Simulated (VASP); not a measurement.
# AcN (P6_3mc) in VASP: further runs

AcN is run at these levels: PBEsol; tasks: single point, relaxation of shape and atoms at fixed volume.

Program: VASP 6.6.1. These are calculated values, not measurements. Logs are shortened: lines on timing, memory, paths and dates and some standing lists are left out, and cuts for length are marked.

## (1) The cell of the first run

The structure is hexagonal, space group P6_3mc (No. 186). Conventional cell: a = 4.328 Å, b = 4.328 Å, c = 7.089 Å, α = 90.00°, β = 90.00°, γ = 120.00°. Ac (site symmetry 3m) has 4 N at 2.65 to 2.66 Å within 3.5 Å. N (site symmetry 3m) has 4 Ac at 2.65 to 2.66 Å within 3.5 Å.

## (2) Single point, PBEsol

Input file INCAR:

```
SYSTEM = AcN
ALGO     = Normal         ! electronic algorithm
EDIFF    = 1E-6           ! SCF threshold, eV
ENCUT    = 520            ! plane-wave cutoff, eV
GGA      = PS             ! functional
ISIF     = 2              ! what is computed and relaxed
ISMEAR   = 0              ! smearing method
LASPH    = .TRUE.         ! aspherical terms in the spheres
LCHARG   = .FALSE.        ! write CHGCAR
LREAL    = .FALSE.        ! projectors in reciprocal space
LWAVE    = .FALSE.        ! write WAVECAR
NBANDS   = 24             ! bands
NELM     = 100            ! most SCF steps
PREC     = Accurate       ! precision mode
SIGMA    = 0.05           ! smearing width, eV
```

Input file KPOINTS:

```
k-points
0
G
  6 6 4
  0 0 0
```

Input file POSCAR:

```
AcN
1.0
    4.3283069170      0.0000000000      0.0000000000
   -2.1641534586      3.7484237455      0.0000000000
    0.0000000000      0.0000000000      7.0887673936
Ac N
2 2
Direct
    0.6666666667      0.3333333333      0.0000000000
    0.3333333333      0.6666666667      0.5000000000
    0.6666666667      0.3333333333      0.6252000000
    0.3333333333      0.6666666667      0.1252000000
```

Potentials or basis: VASP PAW PBE potentials, release 64 (Ac, N).

The run is started by

```console
$ cat potpaw_PBE.64/Ac/POTCAR potpaw_PBE.64/N/POTCAR > POTCAR
$ mpirun -np 1 vasp_std > vasp.out
```

OUTCAR:

```text
SYSTEM = AcN
   EDIFF = 1E-6
   ENCUT = 520
   GGA = PS
   ISIF = 2
   ISMEAR = 0
   LASPH = .TRUE.
   LREAL = .FALSE.
   NELM = 100
   PREC = Accurate

 ion  position               nearest neighbor table
   1  0.667  0.333  0.000-   4 2.65   4 2.65   4 2.65   3 2.66
   2  0.333  0.667  0.500-   3 2.65   3 2.65   3 2.65   4 2.66
   3  0.667  0.333  0.625-   2 2.65   2 2.65   2 2.65   1 2.66
   4  0.333  0.667  0.125-   1 2.65   1 2.65   1 2.65   2 2.66

  LATTYP: Found a hexagonal cell.
 ALAT       =     4.3283069170
 C/A-ratio  =     1.6377691161

  Lattice vectors:

 A1 = (   4.3283069170,   0.0000000000,   0.0000000000)
 A2 = (  -2.1641534586,   3.7484237455,   0.0000000000)
 A3 = (   0.0000000000,   0.0000000000,   7.0887673936)

Analysis of symmetry for initial positions (statically):
=====================================================================
 Subroutine PRICEL returns:
 Original cell was already a primitive cell.

 Routine SETGRP: Setting up the symmetry group for a
 hexagonal supercell.

 Subroutine GETGRP returns: Found 12 space group operations
 (whereof  6 operations were pure point group operations)
 out of a pool of 24 trial point group operations.

The static configuration has the point symmetry C_3v.
 The point group associated with its full space group is C_6v.

Analysis of symmetry for dynamics (positions and initial velocities):
=====================================================================
 Subroutine PRICEL returns:
 Original cell was already a primitive cell.

 Routine SETGRP: Setting up the symmetry group for a
 hexagonal supercell.

 Subroutine GETGRP returns: Found 12 space group operations
 (whereof  6 operations were pure point group operations)
 out of a pool of 24 trial point group operations.

The dynamic configuration has the point symmetry C_3v.
 The point group associated with its full space group is C_6v.

 Subroutine INISYM returns: Found 12 space group operations
 (whereof  6 operations are pure point group operations),
 and found     1 'primitive' translations

----------------------------------------------------------------------------------------

                                     Primitive cell

  volume of cell :     115.0105

  direct lattice vectors                    reciprocal lattice vectors
     4.328306917  0.000000000  0.000000000     0.231037221  0.133389402  0.000000000
    -2.164153459  3.748423745  0.000000000     0.000000000  0.266778803  0.000000000
     0.000000000  0.000000000  7.088767394     0.000000000  0.000000000  0.141068248

  length of vectors
     4.328306917  4.328306917  7.088767394     0.266778803  0.266778803  0.141068248

  position of ions in fractional coordinates (direct lattice)
     0.666666667  0.333333333  0.000000000
     0.333333333  0.666666667  0.500000000
     0.666666667  0.333333333  0.625200000
     0.333333333  0.666666667  0.125200000

  ion indices of the primitive-cell ions
   primitive index   ion index
                 1           1
                 2           2
                 3           3
                 4           4

----------------------------------------------------------------------------------------

 KPOINTS: k-points

Automatic generation of k-mesh.
 Grid dimensions read from file:
 generate k-points for:    6    6    4

 Generating k-lattice:

  Cartesian coordinates                     Fractional coordinates (reciprocal lattice)
     0.038506203  0.022231567  0.000000000     0.166666667  0.000000000  0.000000000
     0.000000000  0.044463134  0.000000000     0.000000000  0.166666667  0.000000000
     0.000000000  0.000000000  0.035267062     0.000000000  0.000000000  0.250000000

  Length of vectors
     0.044463134  0.044463134  0.035267062

  Shift w.r.t. Gamma in fractional coordinates (k-lattice)
     0.000000000  0.000000000  0.000000000

 Subroutine IBZKPT returns following result:
 ===========================================

 Found     21 irreducible k-points:

 Following reciprocal coordinates:
            Coordinates               Weight
  0.000000  0.000000  0.000000      1.000000
  0.166667  0.000000  0.000000      6.000000
  0.333333  0.000000  0.000000      6.000000
  0.500000  0.000000  0.000000      3.000000
  0.166667  0.166667  0.000000      6.000000
  0.333333  0.166667  0.000000     12.000000
[... 13 lines left out ...]
  0.333333  0.166667  0.500000     12.000000
  0.333333  0.333333  0.500000      2.000000
   k-points           NKPTS =     21   k-points in BZ     NKDIM =     21   number of bands    NBANDS=     24
   number of dos      NEDOS =    301   number of ions     NIONS =      4
   total plane-waves  NPLWV =  55296
   dimension x,y,z NGX =    32 NGY =   32 NGZ =   54
   dimension x,y,z NGXF=    64 NGYF=   64 NGZF=  108
   ions per type =               2   2
   NGX,Y,Z   is equivalent  to a cutoff of  12.29, 12.29, 12.66 a.u.
   NGXF,Y,Z  is equivalent  to a cutoff of  24.58, 24.58, 25.33 a.u.
 SYSTEM =  AcN
   PREC   = accura    normal or accurate (medium, high low for compatibility)
   ISTART =      0    job   : 0-new  1-cont  2-samecut
   ICHARG =      2    charge: 1-file 2-atom 10-const
   ISPIN  =      1    spin polarized calculation?
   LNONCOLLINEAR =      F non collinear calculations
   LSORBIT =      F    spin-orbit coupling
   LASPH  =      T    aspherical Exc in radial PAW
   ENCUT  =  520.0 eV  38.22 Ry    6.18 a.u.   8.05  8.05 13.18*2*pi/ulx,y,z
   NELM   =    100;   NELMIN=  2; NELMDL= -5     # of ELM steps
   EDIFF  = 0.1E-05   stopping-criterion for ELM
   LREAL  =      F    real-space projection
   EDIFFG = 0.1E-04   stopping-criterion for IOM
   NSW    =      0    number of steps for IOM
   IBRION =     -1    ionic relax: 0-MD 1-quasi-New 2-CG
   NFREE  =      0    steps in history (QN), initial steepest desc. (CG)
   ISIF   =      2    stress and relaxation
   ISYM   =      2    0-nonsym 1-usesym 2-fastsym
   POTIM  = 0.5000    time-step for ionic-motion
   TEBEG  =    0.0;   TEEND  =   0.0 temperature during run
   PSTRESS=    0.0 pullay stress
   NELECT =      32.0000    total number of electrons
   NUPDOWN=      -1.0000    fix difference up-down
   EMIN   =  10.00;   EMAX   =-10.00  energy-range for DOS
   EFERMI =   0.00;   METHOD = LEGACY
   ISMEAR =     0;   SIGMA  =   0.05  broadening in eV -4-tet -1-fermi 0-gaus
   EFERMI_NEDOS =   21; number of points for ismear=-14 and -15
   IALGO  =     38    algorithm
   IMIX   =      4    mixing-type and parameters
     AMIX     =   0.40;   BMIX     =  1.00
     AMIX_MAG =   1.60;   BMIX_MAG =  1.00
  volume/ion in A,a.u.               =      28.75       194.03
  Fermi-wavevector in a.u.,A,eV,Ry     =   1.068757  2.019658 15.541142  1.142242
  Thomas-Fermi vector in A             =   2.204415
   LORBIT       =      0    0 simple, 1 ext, 2 COOP (PROOUT), +10 PAW based schemes
   GGA     = PS    functional components
   LHFCALC =     F    Hartree Fock is set to
   AEXX    =    0.0000 exact exchange contribution
   IVDW    =     0    specifies the selected vdW correction
   LEPSILON=     F    determine dielectric tensor
   LRPA    =     F    only Hartree local field effects (RPA)
 non-spin polarized calculation
 Gauss-broadening in eV      SIGMA  =   0.05
  energy-cutoff  :      520.00
  volume of cell :      115.01
 maximum number of plane-waves:      3118
   NGX = 17   NGY = 17   NGZ = 27

 number of electron      32.0000002 magnetization

 Free energy of the ion-electron system (eV)
  ---------------------------------------------------
  ext. energy  EPLUGINS =         0.00000000
  ---------------------------------------------------
  free energy    TOTEN  =       -30.02310956 eV

  energy without entropy =      -30.02308246  energy(sigma->0) =      -30.02309601

 E-fermi :   3.8196     XC(G=0):  -9.1337

 val. band max:        3.7055042827   @ k =   0.3333   0.1667   0.0000
 cond. band min:       3.9034979128   @ k =   0.0000   0.0000   0.0000
 fundamental gap:      0.1979936301
 Fermi energy:         3.8196087725

 k-point     1 :       0.0000    0.0000    0.0000
  band No.  band energies     occupation
      1     -30.0918      2.00000
      2     -30.0539      2.00000
      3     -10.8893      2.00000
      4      -9.7171      2.00000
      5      -9.7171      2.00000
      6      -9.6006      2.00000
[... 16 lines left out ...]
     23       8.6338      0.00000
     24       8.6338      0.00000

 k-point     2 :       0.1667    0.0000    0.0000
  band No.  band energies     occupation
      1     -30.0831      2.00000
      2     -30.0496      2.00000
      3     -10.8584      2.00000
      4      -9.9987      2.00000
      5      -9.9235      2.00000
      6      -9.7673      2.00000
[... 16 lines left out ...]
     23       9.1153      0.00000
     24       9.1389      0.00000

 k-point     3 :       0.3333    0.0000    0.0000
  band No.  band energies     occupation
      1     -30.0643      2.00000
      2     -30.0424      2.00000
      3     -10.8798      2.00000
      4     -10.5448      2.00000
      5     -10.1358      2.00000
      6      -9.8611      2.00000
[... 16 lines left out ...]
     23       9.8152      0.00000
     24       9.8642      0.00000
[... 433 lines left out ...]
 k-point    20 :       0.3333    0.1667    0.5000
  band No.  band energies     occupation
      1     -30.0468      2.00000
      2     -30.0468      2.00000
      3     -10.8978      2.00000
      4     -10.8978      2.00000
      5      -9.9446      2.00000
      6      -9.9446      2.00000
[... 16 lines left out ...]
     23       9.1857      0.00000
     24       9.1857      0.00000

 k-point    21 :       0.3333    0.3333    0.5000
  band No.  band energies     occupation
      1     -30.0435      2.00000
      2     -30.0435      2.00000
      3     -10.9126      2.00000
      4     -10.9126      2.00000
      5     -10.0672      2.00000
      6     -10.0672      2.00000
[... 16 lines left out ...]
     23       9.2920      0.00000
     24       9.2920      0.00000

------------------------ aborting loop because EDIFF is reached ----------------------------------------

  FORCE on cell =-STRESS in cart. coord.  units (eV):
  Direction    XX          YY          ZZ          XY          YZ          ZX
  --------------------------------------------------------------------------------------
  -------------------------------------------------------------------------------------
  Total       -6.6906113     -6.6906113     -8.1741974      0.0000000      0.0000000      0.0000000
  in kB      -93.2049388    -93.2049388   -113.8723414      0.0000000      0.0000000      0.0000000
  external PRESSURE =    -100.0940730 kB  Pullay stress =       0.0000000 kB

 VOLUME and BASIS-vectors are now :
 -----------------------------------------------------------------------------
  energy-cutoff  :      520.00
  volume of cell :      115.01
      direct lattice vectors                 reciprocal lattice vectors
     4.328306917  0.000000000  0.000000000     0.231037221  0.133389402  0.000000000
    -2.164153459  3.748423745  0.000000000     0.000000000  0.266778803  0.000000000
     0.000000000  0.000000000  7.088767394     0.000000000  0.000000000  0.141068248

 POSITION                                       TOTAL-FORCE (eV/Angst)
 -----------------------------------------------------------------------------------
      2.16415      1.24947      0.00000         0.000000      0.000000      0.217061
     -0.00000      2.49895      3.54438        -0.000000      0.000000      0.217061
      2.16415      1.24947      4.43190         0.000000      0.000000     -0.217061
     -0.00000      2.49895      0.88751        -0.000000     -0.000000     -0.217061
 -----------------------------------------------------------------------------------
    total drift:                                0.000000     -0.000000      0.000377

  FREE ENERGIE OF THE ION-ELECTRON SYSTEM (eV)
  ---------------------------------------------------
  free  energy   TOTEN  =       -30.0231095644 eV

  energy  without entropy=      -30.0230824627  energy(sigma->0) =      -30.02309601
```

Run time: 61 s. Hardware: 1 thread of Intel Xeon Platinum 8488C (Sapphire Rapids), shared host; peak memory 0.26 GiB.

What came out:

* Free energy: -30.0231 eV
* Pressure: -10.0 GPa
* Largest force: 0.217 eV/Å
* Band gap on the k mesh: 0.20 eV (least direct gap 1.13 eV)

Forces in eV/Å, atoms in the order of the input:
```
Ac   0.000  0.000  0.217
Ac   0.000  0.000  0.217
N    0.000  0.000 -0.217
N    0.000  0.000 -0.217
```

Caveat: the PAW data sets were made with another functional, which shifts forces and pressure a little; spin-orbit coupling is left out, which moves the levels of the heavy elements. A k mesh can miss the band edges.

## (3) Single point, PBEsol

This run uses another cell than the first one, of 24.33 Å³/atom.

Input file INCAR:

```
SYSTEM = AcN
  PREC = Accurate
  ENCUT = 520
  EDIFF = 1E-6
  ISMEAR = 0
  SIGMA = 0.05
  LREAL = .FALSE.
  LASPH = .TRUE.
  NELM = 100
  ALGO = Normal
  ISIF = 2
  LWAVE = .FALSE.
  LCHARG = .TRUE.
  GGA = PS
  LELF = .TRUE.
  LVHAR = .TRUE.
  NBANDS = 24
```

Input file KPOINTS:

```
regular mesh
0
G
  10 10 6
  0 0 0
```

Input file POSCAR:

```
AcN
1.0
    4.2429217213      0.0000000000      0.0000000000
   -2.1214608607      3.6744779969      0.0000000000
    0.0000000000      0.0000000000      6.2415140477
Ac N
2 2
Direct
    0.6666666667      0.3333333333      0.0153486448
    0.3333333333      0.6666666667      0.5153486448
    0.6666666667      0.3333333333      0.6098513552
    0.3333333333      0.6666666667      0.1098513552
```

Potentials or basis: VASP PAW PBE potentials, release 64 (Ac, N).

The run is started by

```console
$ cat potpaw_PBE.64/Ac/POTCAR potpaw_PBE.64/N/POTCAR > POTCAR
$ mpirun -np 1 vasp_std > vasp.out
```

OUTCAR:

```text
SYSTEM = AcN
   PREC = Accurate
   ENCUT = 520
   EDIFF = 1E-6
   ISMEAR = 0
   LREAL = .FALSE.
   LASPH = .TRUE.
   NELM = 100
   ISIF = 2
   GGA = PS

 ion  position               nearest neighbor table
   1  0.667  0.333  0.015-   4 2.52   4 2.52   4 2.52   3 2.53
   2  0.333  0.667  0.515-   3 2.52   3 2.52   3 2.52   4 2.53
   3  0.667  0.333  0.610-   2 2.52   2 2.52   2 2.52   1 2.53
   4  0.333  0.667  0.110-   1 2.52   1 2.52   1 2.52   2 2.53

  LATTYP: Found a hexagonal cell.
 ALAT       =     4.2429217213
 C/A-ratio  =     1.4710415270

[... 841 lines left out ...]

 [... further k-points ...]
[... 5 lines left out ...]
  --------------------------------------------------------------------------------------
  -------------------------------------------------------------------------------------
  Total       -0.1503341     -0.1503341     -0.1754957      0.0000000      0.0000000      0.0000000
  in kB       -2.4752413     -2.4752413     -2.8895256      0.0000000      0.0000000      0.0000000
  external PRESSURE =      -2.6133361 kB  Pullay stress =       0.0000000 kB

 VOLUME and BASIS-vectors are now :
 -----------------------------------------------------------------------------
  energy-cutoff  :      520.00
  volume of cell :       97.31
      direct lattice vectors                 reciprocal lattice vectors
     4.242921721  0.000000000  0.000000000     0.235686648  0.136073750  0.000000000
    -2.121460861  3.674477997  0.000000000     0.000000000  0.272147500  0.000000000
     0.000000000  0.000000000  6.241514048     0.000000000  0.000000000  0.160217536

 POSITION                                       TOTAL-FORCE (eV/Angst)
 -----------------------------------------------------------------------------------
      2.12146      1.22483      0.09580         0.000000     -0.000000      0.005468
     -0.00000      2.44965      3.21656        -0.000000      0.000000      0.005468
      2.12146      1.22483      3.80640        -0.000000      0.000000     -0.005468
     -0.00000      2.44965      0.68564         0.000000     -0.000000     -0.005468
 -----------------------------------------------------------------------------------
    total drift:                                0.000000     -0.000000     -0.000646

  FREE ENERGIE OF THE ION-ELECTRON SYSTEM (eV)
  ---------------------------------------------------
  free  energy   TOTEN  =       -30.7212100342 eV

  energy  without entropy=      -30.7210280388  energy(sigma->0) =      -30.72111904
```

stdout:

```text
POSCAR found type information on POSCAR AcN
 POSCAR found :  2 types and       4 ions
 scaLAPACK will be used
 -----------------------------------------------------------------------------
|                                                                             |
|                                                                             |
|     You enforced a specific xc type in the INCAR file but a different       |
|     I HOPE YOU KNOW WHAT YOU ARE DOING!                                     |
|                                                                             |
 -----------------------------------------------------------------------------

 LDA part: xc-table for (Slater+PW92), standard interpolation
 POSCAR, INCAR and KPOINTS ok, starting setup
 FFT: planning ... GRIDC
 FFT: planning ... GRID_SOFT
 FFT: planning ... GRID
 WAVECAR not read
 entering main loop
```

Wall time 1.9 min (1 thread of Intel Xeon Platinum 8488C (Sapphire Rapids), shared host); peak memory 0.3 GiB.

What came out:

- Free energy: -30.7212 eV
- Pressure: -0.3 GPa
- Largest force: 0.005 eV/Å
- Band gap on the k mesh: zero (bands 16 and 17 overlap by 0.09 eV)

Forces in eV/Å, atoms in the order of the input:
```
Ac   0.000  0.000  0.005
Ac   0.000  0.000  0.005
N    0.000  0.000 -0.005
N    0.000  0.000 -0.005
```

Levels at points of the mesh, in eV from the Fermi level:
| k point | band 13 | band 14 | band 15 | band 16 | band 17 | band 18 | band 19 | band 20 |
| --- | --- | --- | --- | --- | --- | --- | --- | --- |
| (0.00, 0.00, 0.00) | -1.91 | -1.82 | -1.82 | -0.73 | -0.13 | 2.89 | 2.89 | 3.03 |
| (0.50, 0.00, 0.00) | -1.66 | -1.27 | -0.63 | -0.41 | 1.38 | 2.15 | 2.88 | 3.15 |
| (0.00, 0.00, 0.50) | -2.24 | -2.24 | -2.24 | -2.24 | 1.60 | 1.60 | 4.19 | 4.19 |
| (0.50, 0.00, 0.50) | -1.23 | -1.23 | -1.04 | -1.04 | 2.14 | 2.14 | 4.05 | 4.05 |

Caveat: the PAW data sets were made with another functional, which shifts forces and pressure a little; spin-orbit coupling is left out, which moves the levels of the heavy elements.

(Continued in part 2 of 2.)
